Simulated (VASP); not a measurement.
# 1T-SnS2 monolayer and its bilayer

What are the lattice, gap and band positions of 1T-SnS2 monolayer, and what does a second sheet change?

Main program and level: VASP 6.6.1; PBE with D3(BJ); plane waves and PAW (Sn, S), in the first sound run; inputs show where later runs differ.

## (1) The structure

The cell holds 3 atoms: 1 Sn and 2 S. Its edges and angles: a = 3.661 Å, b = 3.661 Å, c = 22.000 Å, α = 90.0°, β = 90.0°, γ = 120.0°. Vacuum lies along c.

## (2) A second relaxation

The plane waves were chosen for the start cell, so the relaxation is repeated from its end.

INCAR reads:

```
SYSTEM = SnS2
PREC = Normal
ENCUT = 350
EDIFF = 1E-06
NELM = 120
ISMEAR = 0
SIGMA = 0.03
LREAL = .FALSE.
ALGO = Normal
GGA = PE
IVDW = 12
NBANDS = 14
LORBIT = 11
LWAVE = .FALSE.
LCHARG = .FALSE.
KPAR = 4
IBRION = 2
NSW = 30
ISIF = 3
EDIFFG = -0.015
POTIM = 0.4
IDIPOL = 3
LDIPOL = .TRUE.
DIPOL = 0.5 0.5 0.5
LATTICE_CONSTRAINTS = .TRUE. .TRUE. .FALSE.
```

POSCAR reads:

```
SnS2
1.0
    3.6605172478      0.0000000000      0.0000000000
   -1.8302586239      3.1701009276      0.0000000000
    0.0000000000      0.0000000000     22.0000000000
Sn S
1 2
Direct
    0.0000000000      0.0000000000      0.5000000000
    0.3333333333      0.6666666667      0.4325208170
    0.6666666667      0.3333333333      0.5674791830
```

KPOINTS reads:

```
Automatic mesh
0
Gamma
9 9 1
0 0 0
```

Potentials, in the order of the species: Sn and S (PBE family, release 64).

Launch:

```sh
$ mpirun -np 4 vasp_std
```

Log:

```text
[banner, memory and clock lines left out]
running    4 mpi-ranks, on    1 nodes
 distrk:  each k-point on    1 cores,    4 groups
 distr:  one band on    1 cores,    1 groups

 POSCAR found type information on POSCAR SnS
 POSCAR found :  2 types and       3 ions
 LDA part: xc-table for (Slater+PW92), standard interpolation
 POSCAR, INCAR and KPOINTS ok, starting setup
 FFT: planning ... GRIDC
 FFT: planning ... GRID_SOFT
 FFT: planning ... GRID
 WAVECAR not read
 entering main loop
       N       E                     dE             d eps       ncg     rms          rms(c)
DAV:   1     0.105204572572E+03    0.10520E+03   -0.39485E+03   336   0.583E+02
DAV:   2    -0.130680988823E+01   -0.10651E+03   -0.10045E+03   598   0.132E+02
DAV:   3    -0.135070802660E+02   -0.12200E+02   -0.12025E+02   444   0.559E+01
DAV:   4    -0.138071710510E+02   -0.30009E+00   -0.29962E+00   426   0.109E+01
DAV:   5    -0.138150559850E+02   -0.78849E-02   -0.78825E-02   460   0.179E+00    0.826E+00
DAV:   6    -0.133055978976E+02    0.50946E+00   -0.64299E-01   414   0.455E+00    0.566E+00
DAV:   7    -0.132517301862E+02    0.53868E-01   -0.40086E-01   408   0.330E+00    0.998E-01
DAV:   8    -0.132378766039E+02    0.13854E-01   -0.46580E-02   426   0.132E+00    0.625E-01
DAV:   9    -0.132381527003E+02   -0.27610E-03   -0.44339E-03   420   0.433E-01    0.178E-01
DAV:  10    -0.132380823885E+02    0.70312E-04   -0.34055E-04   420   0.126E-01    0.126E-01
DAV:  11    -0.132381523007E+02   -0.69912E-04   -0.10172E-04   432   0.674E-02    0.286E-02
DAV:  12    -0.132381697647E+02   -0.17464E-04   -0.44192E-06   432   0.141E-02    0.118E-02
DAV:  13    -0.132382183690E+02   -0.48604E-04   -0.62193E-06   396   0.156E-02    0.109E-02
DAV:  14    -0.132382271450E+02   -0.87760E-05   -0.89730E-07   362   0.635E-03    0.636E-03
DAV:  15    -0.132382583116E+02   -0.31167E-04   -0.37070E-06   402   0.872E-03    0.126E-02
DAV:  16    -0.132382893814E+02   -0.31070E-04   -0.30383E-06   414   0.672E-03    0.646E-03
DAV:  17    -0.132382912713E+02   -0.18899E-05   -0.30859E-07   372   0.312E-03    0.215E-03
DAV:  18    -0.132382962474E+02   -0.49761E-05   -0.11908E-07   306   0.208E-03    0.649E-04
DAV:  19    -0.132382974187E+02   -0.11713E-05   -0.26964E-08   354   0.811E-04    0.422E-04
DAV:  20    -0.132382984135E+02   -0.99488E-06   -0.23973E-08   270   0.646E-04
   1 F= -.13936183E+02 E0= -.13936183E+02  d E =-.139362E+02
 curvature:   0.00 expect dE= 0.000E+00 dE for cont linesearch  0.000E+00
 trial: gam= 0.00000 g(F)=  0.115E-05 g(S)=  0.916E-05 ort = 0.000E+00 (trialstep = 0.100E+01)
 search vector abs. value=  0.103E-04
 reached required accuracy - stopping structural energy minimisation
```

The job ended after 5.2 s (4 MPI ranks of Intel Xeon 6975P-C (Granite Rapids), shared host; peak memory 0.76 GiB).

Lines that name or quote the potential files are left out of all logs, and their timing lines are given in words.

From OUTCAR (step 2):

```text
ion  position               nearest neighbor table
   1  0.000  0.000  0.500-   2 2.58   3 2.58   3 2.58   2 2.58   3 2.58   2 2.58
   2  0.333  0.667  0.433-   1 2.58   1 2.58   1 2.58
   3  0.667  0.333  0.567-   1 2.58   1 2.58   1 2.58

  LATTYP: Found a hexagonal cell.
 ALAT       =     3.6605172478
 C/A-ratio  =     6.0100795900

 Subroutine GETGRP returns: Found 12 space group operations
 (whereof 12 operations were pure point group operations)

The static configuration has the point symmetry D_3d.

 Found     12 irreducible k-points:

   k-points           NKPTS =     12   k-points in BZ     NKDIM =     12   number of bands    NBANDS=     14

   dimension x,y,z NGX =    18 NGY =   18 NGZ =  108
   dimension x,y,z NGXF=    36 NGYF=   36 NGZF=  216

   ENCUT  =  350.0 eV  25.72 Ry    5.07 a.u.   5.58  5.58 33.56*2*pi/ulx,y,z

   NELECT =      16.0000    total number of electrons

 k-points in reciprocal lattice and weights: Automatic mesh
   0.00000000  0.00000000  0.00000000       0.012
   0.11111111  0.00000000  0.00000000       0.074
   0.22222222  0.00000000  0.00000000       0.074
   0.33333333  0.00000000  0.00000000       0.074
   0.44444444  0.00000000  0.00000000       0.074
   0.11111111  0.11111111  0.00000000       0.074
   0.22222222  0.11111111  0.00000000       0.148
   0.33333333  0.11111111  0.00000000       0.148
   0.44444444  0.11111111  0.00000000       0.074
   0.22222222  0.22222222  0.00000000       0.074
   0.33333333  0.22222222  0.00000000       0.148
   0.33333333  0.33333333  0.00000000       0.025

 dipolmoment           0.000000      0.000000      0.000000 electrons x Angstroem

 average (electrostatic) potential at core
       1 -52.7058       2 -94.3033       3 -94.3033

 E-fermi :  -3.8525

 k-point     1 :       0.0000    0.0000    0.0000
  band No.  band energies     occupation
    ...
      4      -4.9164      2.00000
      5      -4.5003      2.00000
      6      -4.5003      2.00000
      7      -4.1279      2.00000
      8      -4.1279      2.00000
      9      -1.5734      0.00000
     10      -0.1588      0.00000
     11       1.4505      0.00000
     12       1.4505      0.00000
     13       2.3233      0.00000
    ...

 k-point     2 :       0.1111    0.0000    0.0000
  band No.  band energies     occupation
    ...
      4      -5.4205      2.00000
      5      -4.8602      2.00000
      6      -4.8507      2.00000
      7      -4.6347      2.00000
      8      -4.0414      2.00000
      9      -1.1474      0.00000
     10       0.4410      0.00000
     11       1.2989      0.00000
     12       1.7419      0.00000
     13       2.4772      0.00000
    ...

 k-point     3 :       0.2222    0.0000    0.0000
  band No.  band energies     occupation
    ...
      4      -6.7781      2.00000
      5      -5.5614      2.00000
      6      -5.4413      2.00000
      7      -4.7061      2.00000
      8      -4.0808      2.00000
      9      -1.2672      0.00000
     10       0.8479      0.00000
     11       2.0618      0.00000
     12       2.2991      0.00000
     13       2.8078      0.00000
    ...

 Edisp (eV)   -0.69788

  Total      -0.01887    -0.01887    -0.01897    -0.00000     0.00000     0.00000
  in kB      -0.11840    -0.11840    -0.11903    -0.00000     0.00000     0.00000
  external pressure =       -0.12 kB  Pullay stress =        0.00 kB

  energy-cutoff  :      350.00
  volume of cell :      255.29
      direct lattice vectors                 reciprocal lattice vectors
     3.660517248  0.000000000  0.000000000     0.273185436  0.157723685  0.000000000
    -1.830258624  3.170100928  0.000000000     0.000000000  0.315447370  0.000000000
     0.000000000  0.000000000 22.000000000     0.000000000  0.000000000  0.045454545

 POSITION                                       TOTAL-FORCE (eV/Angst)
 -----------------------------------------------------------------------------------
      0.00000      0.00000     11.00000         0.000000      0.000000      0.000000
     -0.00000      2.11340      9.51546        -0.000000      0.000000      0.003853
      1.83026      1.05670     12.48454         0.000000      0.000000     -0.003853
 -----------------------------------------------------------------------------------
    total drift:                                0.000000     -0.000000      0.000000

  FREE ENERGIE OF THE ION-ELECTRON SYSTEM (eV)
  ---------------------------------------------------
  free  energy   TOTEN  =       -13.9361826611 eV

  energy  without entropy=      -13.9361826611  energy(sigma->0) =      -13.93618266

 reached required accuracy - stopping structural energy minimisation

 vacuum level on the upper side and lower side of the slab         2.638         2.638

 total charge
# of ion       s       p       d       tot
------------------------------------------
    1        1.229   1.549   0.391   3.168
    2        1.365   2.334   0.000   3.699
    3        1.365   2.334   0.000   3.699
--------------------------------------------------
tot          3.958   6.217   0.391  10.565

[... 3 further parts left out ...]
```

The gap is read on the k-mesh alone, so it is an upper bound where the band edges lie off the mesh. The data set Sn keeps the semicore shell frozen, which is cheaper and a little less accurate. The run keeps the 12 symmetry operations of its start, so it cannot find a distortion of lower symmetry.

Little changed from the start: no atom moved by 0.005 Å and no cell edge by 0.1 %.

Numbers from this step:

- electronic cycles: 20
- electrons: 16
- free energy (TOTEN): -13.94 eV
- Fermi energy: -3.853 eV
- metallic: no
- dipole moment: 0, 0, 0 e·Å
- gap on the k-mesh: 1.641 eV
- least direct gap on the k-mesh: 1.891 eV

The start already met the threshold, so nothing moved.

(Continued in part 2 of 8.)

[Lines on the potential files, build, host, timing and source positions are cut from VASP's logs without a mark.]

[Logs are printed without paths, hosts, clocks, repeated set-up lines and the standing remarks that a program may print on its own settings, such as how far it seeks lower states.]

[Hosts, paths, dates, database ids (printed as entryN), source tags and the programs' standing remarks are cut or masked in the printed files.]

[Runs that stopped without an error message from VASP are left out.]

[In band tables of VASP the shares of atoms and orbitals are scaled to a sum of 1 inside the atoms' spheres.]
